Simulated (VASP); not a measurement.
Computed with exact exchange on PBE orbitals, VASP's PBE PAW potentials (set 64) (plane waves; VASP 6.6.1).

VASP ran on this input.

KPOINTS:
```
Automatic mesh
0
Gamma
4 4 4
0 0 0
```

INCAR:
```
! general
SYSTEM    =  MgO
PREC      =  Normal
ENCUT     =  500   ! plane-wave cut-off (eV)
LREAL     =  .FALSE.   ! projection in real space or not
LASPH     =  .TRUE.   ! aspherical one-centre terms
ISYM      =  3

! electronic loop
EDIFF     =  1E-8
NELM      =  1   ! most electronic steps
ALGO      =  Eigenval

! smearing
ISMEAR    =  0
SIGMA     =  0.01

! functional
GGA       =  PE   ! PBE
AGGAC     =  0.0
ALDAC     =  0.0
LHFCALC   =  .TRUE.
AEXX      =  1.0
PRECFOCK  =  Normal

! output
LWAVE     =  .FALSE.
LCHARG    =  .FALSE.
```

### POSCAR
```
MgO
1
    0.0000000000     2.0472990000     2.0472990000
    2.0472990000     0.0000000000     2.0472990000
    2.0472990000     2.0472990000     0.0000000000
Mg O
1 1
Direct
  0.0000000000   0.0000000000   0.0000000000
  0.5000000000   0.5000000000   0.5000000000
```

POTCAR, in this order: Mg_sv_GW O_GW_new (PBE.64 set). Program: vasp_std. Read from the step before: WAVECAR.

The resulting files:

OSZICAR:
```
       N       E                     dE             d eps       ncg     rms          rms(c)
EIG:   1    -0.367358459250E+02   -0.36736E+02    0.00000E+00     0   0.000E+00
   1 F= -.36735846E+02 E0= -.36735846E+02  d E =-.465483E-16
```

OUTCAR:
```
------------------------ aborting loop because EDIFF is reached ----------------------------------------
  volume of cell :       17.16
      direct lattice vectors                 reciprocal lattice vectors
     0.000000000  2.047299000  2.047299000    -0.244224219  0.244224219  0.244224219
     2.047299000  0.000000000  2.047299000     0.244224219 -0.244224219  0.244224219
     2.047299000  2.047299000  0.000000000     0.244224219  0.244224219 -0.244224219
  FREE ENERGIE OF THE ION-ELECTRON SYSTEM (eV)
  ---------------------------------------------------
  free  energy   TOTEN  =       -36.7358459250 eV

  energy  without entropy=      -36.7358459250  energy(sigma->0) =      -36.73584592

  exchange ACFDT corr.  =        -0.00000000  see jH, gK, PRB 81, 115126
```
(Selected blocks of OUTCAR.)

The energy is the Hartree–Fock total energy on PBE orbitals; it holds no correlation energy.

The compound is MgO in the rock salt structure. This cell is one point of a volume scan, at 0.92 of the reference volume. The k-mesh is coarse (spacing up to 0.66 per Å, 2π included), so the numbers may not be converged in it.
